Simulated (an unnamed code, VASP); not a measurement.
# SnSe: VASP beside the unnamed code, part 2 of 2

Aim: how closely do two programs agree when they are given the same cell, functional and k mesh? The cell is generated by rule, not measured, and may not be a known phase. The cell is taken from a series of runs on this material, whose earlier steps may have relaxed, scaled, displaced or heated it; both programs get it as it stands.

VASP 6.6.1 and the unnamed code.

So far. Step 2 (VASP: single point, PBEsol): The run ends at a pressure of -0.04 GPa, with forces up to 0.053 eV/Å. Step 3 (unnamed code: single point, PBEsol): The run ends at a pressure of -0.05 GPa, with forces up to 0.056 eV/Å.

### 5. VASP: single point, PBEsol

Level of this step: PBEsol; plane waves and PAW (Sn_d, Se); invented cell (VASP).

A single point gives forces, pressure and levels at one fixed geometry, so differences don't come from the geometry; what else differs is listed under the comparison.

Input file INCAR:

```
SYSTEM = SnSe
PREC = Accurate
ENCUT = 500
EDIFF = 1E-06
NELM = 120
ISMEAR = 1
SIGMA = 0.15
LREAL = .FALSE.
ALGO = Normal
GGA = PS
NBANDS = 49
LORBIT = 11
LWAVE = .FALSE.
LCHARG = .FALSE.
ISIF = 2
LASPH = .TRUE.
GGA_COMPAT = .FALSE.
KPAR = 2
```

Input file POSCAR:

```
SnSe
1.0
    0.0000000000      0.0000000000     -6.6592634289
    6.6592634289      0.0000000000      0.0000000000
    3.3296317145     -6.6592634289     -3.3296317145
Sn Se
4 4
Direct
    0.5038939536      0.4961060464      0.0000000000
    0.9961060464      0.0038939536      0.0000000000
    0.2538939536      0.7538939536      0.5000000000
    0.7461060464      0.2461060464      0.5000000000
    0.6250000000      0.6250000000      0.2500000000
    0.1250000000      0.1250000000      0.2500000000
    0.3644883270      0.8644883269      0.7710233461
    0.8855116730      0.3855116730      0.7289766539
```

Input file KPOINTS:

```
Automatic mesh
0
Gamma
6 6 6
0 0 0
```

The projector-augmented-wave data sets are Sn_d and Se (PBE family, release 64).

The run is started by

```sh
$ mpirun -np 2 vasp_std
```

Numbers of over 12 decimals in the logs are rounded to 6 here.

Log:

```text
[banner, memory and clock lines left out]
running    2 mpi-ranks, on    1 nodes
[...]
[... a notice as in an earlier step ...]

 LDA part: xc-table for (Slater+PW92), standard interpolation
 POSCAR, INCAR and KPOINTS ok, starting setup
[...]
entering main loop
       N       E                     dE             d eps       ncg     rms          rms(c)
DAV:   1     0.805436695627E+03    0.80544E+03   -0.35260E+04  3013   0.180E+03
DAV:   2     0.103592332635E+03   -0.70184E+03   -0.68338E+03  2964   0.505E+02
DAV:   3    -0.247700620893E+02   -0.12836E+03   -0.12271E+03  3588   0.190E+02
DAV:   4    -0.341163999887E+02   -0.93463E+01   -0.91178E+01  3424   0.504E+01
[...]
DAV:  12    -0.332920295873E+02   -0.35273E-04   -0.15159E-04  3767   0.439E-02    0.122E-02
DAV:  13    -0.332920262499E+02    0.33374E-05   -0.43679E-05  4063   0.335E-02    0.404E-03
DAV:  14    -0.332920270424E+02   -0.79254E-06   -0.52607E-06  2686   0.114E-02
   1 F= -.33292027E+02 E0= -.33292693E+02  d E =0.199770E-02
```

OUTCAR, selected parts (step 5):

```text
  Total       -0.1611799     -0.0310478     -0.1611799      0.0000000     -0.0000000     -0.0000000
  in kB       -0.8744661     -0.1684469     -0.8744661      0.0000000     -0.0000000     -0.0000000
  external PRESSURE =      -0.6391263 kB  Pullay stress =       0.0000000 kB

 POSITION                                       TOTAL-FORCE (eV/Angst)
 -----------------------------------------------------------------------------------
      3.30370      0.00000     -3.35556        -0.031968     -0.012996     -0.031968
      0.02593      0.00000     -6.63333         0.031968     -0.012996      0.031968
      6.68519     -3.32963     -3.35556         0.031968      0.012996     -0.031968
      3.30370     -3.32963     -6.63333        -0.031968      0.012996      0.031968
      4.99445     -1.66482     -4.99445        -0.000000      0.000000      0.000000
      1.66482     -1.66482     -1.66482        -0.000000      0.000000      0.000000
      8.32408     -5.13445     -4.99445         0.000000     -0.091459     -0.000000
      4.99445     -4.85445     -8.32408        -0.000000      0.091459      0.000000
 -----------------------------------------------------------------------------------
    total drift:                               -0.000007     -0.000001      0.000007

  FREE ENERGIE OF THE ION-ELECTRON SYSTEM (eV)
  ---------------------------------------------------
  free  energy   TOTEN  =       -33.2920270424 eV

  energy  without entropy=      -33.2940247464  energy(sigma->0) =      -33.29269294

[... 2 parts as in an earlier step ...]

[... 1 further part left out ...]
[key lines of the parts left out:]
E-fermi :   3.0908
```

The run ends at a pressure of -0.06 GPa, with forces up to 0.091 eV/Å.

### 6. The unnamed code: single point, PBEsol

The same cell, functional, mesh and smearing now go to the unnamed code, which takes its cutoff from its data sets.

The cell is taken from a series of runs on this material, whose earlier steps may have relaxed, scaled, displaced or heated it; both programs get it as it stands.

Input file input.yaml:

```yaml
crystal:
  lattice:
    - [0.0, 0.0, -6.6592634289]
    - [6.6592634289, 0.0, 0.0]
    - [3.3296317145, -6.6592634289, -3.3296317145]
  atoms:
    - { symbol: Sn, position: [0.5038939536, 0.4961060464, 0.0] }
    - { symbol: Sn, position: [-0.0038939536, 0.0038939536, 0.0] }
    - { symbol: Sn, position: [0.2538939536, 0.7538939536, 0.5] }
    - { symbol: Sn, position: [0.7461060464, 0.2461060464, 0.5] }
    - { symbol: Se, position: [0.625, 0.625, 0.25] }
    - { symbol: Se, position: [0.125, 0.125, 0.25] }
    - { symbol: Se, position: [0.3644883269, 0.8644883269, 0.7710233461] }
    - { symbol: Se, position: [0.8855116731, 0.3855116731, 0.7289766539] }
kpoints:
  mp_grid: { grid: [6, 6, 6] }
hamiltonian:
  xc: pbesol
scf:
  occupations: { method: methfessel_paxton, width: 0.15 }
output:
  forces: true
  stress: true
  eigenvalues: true
```

The run is started by

```sh
$ dft run input.yaml --threads 4 --pin off --max-ram 7168MiB --backend cpu --events-out ev --progress --plain --runs-dir out
```

Log:

```text
[...]
Crystal: 8 atoms, lattice volume = 295.310 Å³
Basis set: ecut = 420 eV, 5783 PW (Γ), exchange–correlation on 90×90×120 points (8 copies of the dense FFT grid, shifted against one another)
Bands: 72, of which v1, the nominal top of the filled ones, is band 60 counted from 1 (59 counted from 0)
Symmetry: 8 space group operations
[...]
k-points: 30 of 216 (time reversal used)
[...]
k-point 0: bands = [... 56 lower, 3.3266, 5.0278, 5.5626, 5.7484, 5.7484, 7.1261, 7.1731, 7.1731, ... 8 higher]
  k-point 1: bands = [... 56 lower, 3.5785, 5.0143, 5.5629, 5.5629, 5.6140, 6.5294, 6.5508, 6.9075, ... 8 higher]
  k-point 2: bands = [... 56 lower, 4.1186, 4.9201, 5.2046, 5.2046, 5.7200, 5.8399, 5.9338, 6.4602, ... 8 higher]
  k-point 29: bands = [... 56 lower, 3.8844, 3.8914, 4.4587, 4.4622, 7.6241, 7.6698, 7.7818, 7.9082, ... 8 higher]
[key lines of the parts left out:]
SCF converged after 9 iterations
Free energy (F): -45496.797862 eV
Fermi energy:    5.667729 eV
P = ⅓ Tr σ = -0.0781 GPa (-0.781 kbar)
```

It took 13 s on 4 threads of Arm Neoverse V2, shared host.

The run ends at a pressure of -0.08 GPa, with forces up to 0.096 eV/Å.

### 7. Side by side

Both answers:

| quantity | unnamed code | VASP | difference |
| --- | --- | --- | --- |
| pressure (GPa) | -0.08 | -0.06 | -0.01 |

Forces (eV/Å; atoms numbered as in POSCAR):

| atom | unnamed code x, y, z | VASP x, y, z |
| --- | --- | --- |
| Sn1 | -0.029, -0.013, -0.029 | -0.032, -0.013, -0.032 |
| Sn2 | 0.029, -0.013, 0.029 | 0.032, -0.013, 0.032 |
| Sn3 | 0.029, 0.013, -0.029 | 0.032, 0.013, -0.032 |
| Sn4 | -0.029, 0.013, 0.029 | -0.032, 0.013, 0.032 |
| Se5 | 0.000, 0.000, 0.000 | 0.000, 0.000, 0.000 |
| Se6 | 0.000, 0.000, 0.000 | 0.000, 0.000, 0.000 |
| Se7 | 0.000, -0.096, 0.000 | 0.000, -0.091, 0.000 |
| Se8 | 0.000, 0.096, 0.000 | 0.000, 0.091, 0.000 |

The forces differ by 2.2 meV/Å r.m.s., which is 6.6 % of the r.m.s. force of 0.03 eV/Å (both taken over all components).

### 8. The unnamed code: single point, PBEsol

With cell and atoms fixed, the geometry can't cause a difference; cores, projectors, grids and the points listed under the comparison can.

The cell is taken from a series of runs on this material, whose earlier steps may have relaxed, scaled, displaced or heated it; both programs get it as it stands.

input.yaml, the sections that differ from step 6:

```yaml
crystal:
  lattice:
    - [0.0, 0.0, -6.6592634289]
    - [6.6592634289, 0.0, 0.0]
    - [3.3296317145, -6.6592634289, -3.3296317145]
  atoms:
    - { symbol: Sn, position: [0.5061190699, 0.4938809301, 0.0] }
    - { symbol: Sn, position: [-0.0061190699, 0.0061190699, 0.0] }
    - { symbol: Sn, position: [0.2561190699, 0.7561190699, 0.5] }
    - { symbol: Sn, position: [0.7438809301, 0.2438809301, 0.5] }
    - { symbol: Se, position: [0.625, 0.625, 0.25] }
    - { symbol: Se, position: [0.125, 0.125, 0.25] }
    - { symbol: Se, position: [0.3584816566, 0.8584816566, 0.7830366868] }
    - { symbol: Se, position: [0.8915183434, 0.3915183434, 0.7169633132] }
# kpoints, hamiltonian, scf, output: as in step 6
```

Log:

```text
[...]
Crystal: 8 atoms, lattice volume = 295.310 Å³
Basis set: ecut = 420 eV, 5783 PW (Γ), exchange–correlation on 90×90×120 points (8 copies of the dense FFT grid, shifted against one another)
Bands: 72, of which v1, the nominal top of the filled ones, is band 60 counted from 1 (59 counted from 0)
Symmetry: 8 space group operations
[...]
k-points: 30 of 216 (time reversal used)
[...]
k-point 0: bands = [... 56 lower, 3.3442, 5.0099, 5.5390, 5.7053, 5.7053, 7.1099, 7.2237, 7.2237, ... 8 higher]
  k-point 1: bands = [... 56 lower, 3.5929, 4.9923, 5.5303, 5.5303, 5.5852, 6.5280, 6.5769, 6.9031, ... 8 higher]
  k-point 2: bands = [... 56 lower, 4.1200, 4.8866, 5.1832, 5.1832, 5.6785, 5.8402, 6.0114, 6.4563, ... 8 higher]
  k-point 29: bands = [... 56 lower, 3.8820, 3.8988, 4.4574, 4.4654, 7.5324, 7.5840, 7.7109, 7.8976, ... 8 higher]
[key lines of the parts left out:]
SCF converged after 10 iterations
Free energy (F): -45496.821445 eV
Fermi energy:    5.644310 eV
P = ⅓ Tr σ = -0.1467 GPa (-1.467 kbar)
```

Run time: 13 s. Hardware: 4 threads of Arm Neoverse V2, shared host.

The run ends at a pressure of -0.15 GPa, with forces up to 0.14 eV/Å.

### 9. VASP: single point, PBEsol

The same cell, functional, mesh and smearing now go to VASP, with its own data sets and cutoff.

INCAR is that of step 5.

Input file POSCAR:

```
SnSe
1.0
    0.0000000000      0.0000000000     -6.6592634289
    6.6592634289      0.0000000000      0.0000000000
    3.3296317145     -6.6592634289     -3.3296317145
Sn Se
4 4
Direct
    0.5061190699      0.4938809301      0.0000000000
    0.9938809301      0.0061190699      0.0000000000
    0.2561190699      0.7561190699      0.5000000000
    0.7438809301      0.2438809301      0.5000000000
    0.6250000000      0.6250000000      0.2500000000
    0.1250000000      0.1250000000      0.2500000000
    0.3584816566      0.8584816566      0.7830366868
    0.8915183434      0.3915183434      0.7169633132
```

KPOINTS is that of step 5.

The run is started by

```sh
$ mpirun -np 2 vasp_std
```

Log:

```text
[... set-up lines as in an earlier step ...]
 entering main loop
       N       E                     dE             d eps       ncg     rms          rms(c)
DAV:   1     0.807316759820E+03    0.80732E+03   -0.35255E+04  2997   0.180E+03
DAV:   2     0.105171509912E+03   -0.70215E+03   -0.68324E+03  2956   0.502E+02
DAV:   3    -0.245518830926E+02   -0.12972E+03   -0.12362E+03  3592   0.191E+02
DAV:   4    -0.341465125689E+02   -0.95946E+01   -0.93882E+01  3442   0.510E+01
[...]
DAV:  12    -0.333150717292E+02   -0.33329E-04   -0.13328E-04  3831   0.419E-02    0.111E-02
DAV:  13    -0.333150700765E+02    0.16527E-05   -0.38091E-05  4020   0.316E-02    0.365E-03
DAV:  14    -0.333150706651E+02   -0.58862E-06   -0.46704E-06  2615   0.114E-02
   1 F= -.33315071E+02 E0= -.33315949E+02  d E =0.263506E-02
```

From OUTCAR (step 9):

```text
  Total       -0.3375871     -0.0492305     -0.3375871      0.0000000     -0.0000000      0.0000000
  in kB       -1.8315461     -0.2670952     -1.8315461      0.0000000     -0.0000000      0.0000000
  external PRESSURE =      -1.3100624 kB  Pullay stress =       0.0000000 kB

 POSITION                                       TOTAL-FORCE (eV/Angst)
 -----------------------------------------------------------------------------------
      3.28888      0.00000     -3.37038        -0.046077     -0.032745     -0.046077
      0.04075      0.00000     -6.61851         0.046077     -0.032745      0.046077
      6.70001     -3.32963     -3.37038         0.046077      0.032745     -0.046077
      3.28888     -3.32963     -6.61851        -0.046077      0.032745      0.046077
      4.99445     -1.66482     -4.99445         0.000000      0.000000     -0.000000
      1.66482     -1.66482     -1.66482         0.000000      0.000000      0.000000
      8.32408     -5.21445     -4.99445         0.000000     -0.136662     -0.000000
      4.99445     -4.77445     -8.32408        -0.000000      0.136662      0.000000
 -----------------------------------------------------------------------------------
    total drift:                               -0.000007     -0.000002      0.000007

  FREE ENERGIE OF THE ION-ELECTRON SYSTEM (eV)
  ---------------------------------------------------
  free  energy   TOTEN  =       -33.3150706651 eV

  energy  without entropy=      -33.3177057300  energy(sigma->0) =      -33.31594902

[... 2 parts as in an earlier step ...]

[... 1 further part left out ...]
[key lines of the parts left out:]
E-fermi :   3.0678
```

The run ends at a pressure of -0.13 GPa, with forces up to 0.14 eV/Å.

### 10. Differences

Both answers:

| quantity | unnamed code | VASP | difference |
| --- | --- | --- | --- |
| pressure (GPa) | -0.15 | -0.13 | -0.02 |

Forces (eV/Å; atoms numbered as in POSCAR):

| atom | unnamed code x, y, z | VASP x, y, z |
| --- | --- | --- |
| Sn1 | -0.041, -0.034, -0.041 | -0.046, -0.033, -0.046 |
| Sn2 | 0.041, -0.034, 0.041 | 0.046, -0.033, 0.046 |
| Sn3 | 0.041, 0.034, -0.041 | 0.046, 0.033, -0.046 |
| Sn4 | -0.041, 0.034, 0.041 | -0.046, 0.033, 0.046 |
| Se5 | 0.000, 0.000, 0.000 | 0.000, 0.000, 0.000 |
| Se6 | 0.000, 0.000, 0.000 | 0.000, 0.000, 0.000 |
| Se7 | 0.000, -0.144, 0.000 | 0.000, -0.137, 0.000 |
| Se8 | 0.000, 0.144, 0.000 | 0.000, 0.137, 0.000 |

The forces differ by 3.5 meV/Å r.m.s., which is 7.1 % of the r.m.s. force of 0.05 eV/Å (both taken over all components).

### 11. What came out

| Property | Result |
| --- | --- |
| difference in pressure (single point, PBEsol) | -0.012 GPa |
| r.m.s. force difference (single point, PBEsol) | 2.2 meV/Å |
| r.m.s. force difference (single point, PBEsol) | 3.5 meV/Å |

What this shows: The r.m.s. force difference is 3.5 meV/Å (single point, PBEsol), within the 12 meV/Å picked in this series as the mark of a large difference. How closely two codes agree says nothing of how well the functional describes the real material.

[Lines on the potential files, build, host, timing and source positions are cut from VASP's logs without a mark.]

[Logs are printed without paths, hosts, clocks, repeated set-up lines and the standing remarks that a program may print on its own settings, such as how far it seeks lower states.]

[Hosts, paths, dates, database ids (printed as entryN), source tags and the programs' standing remarks are cut or masked in the printed files.]
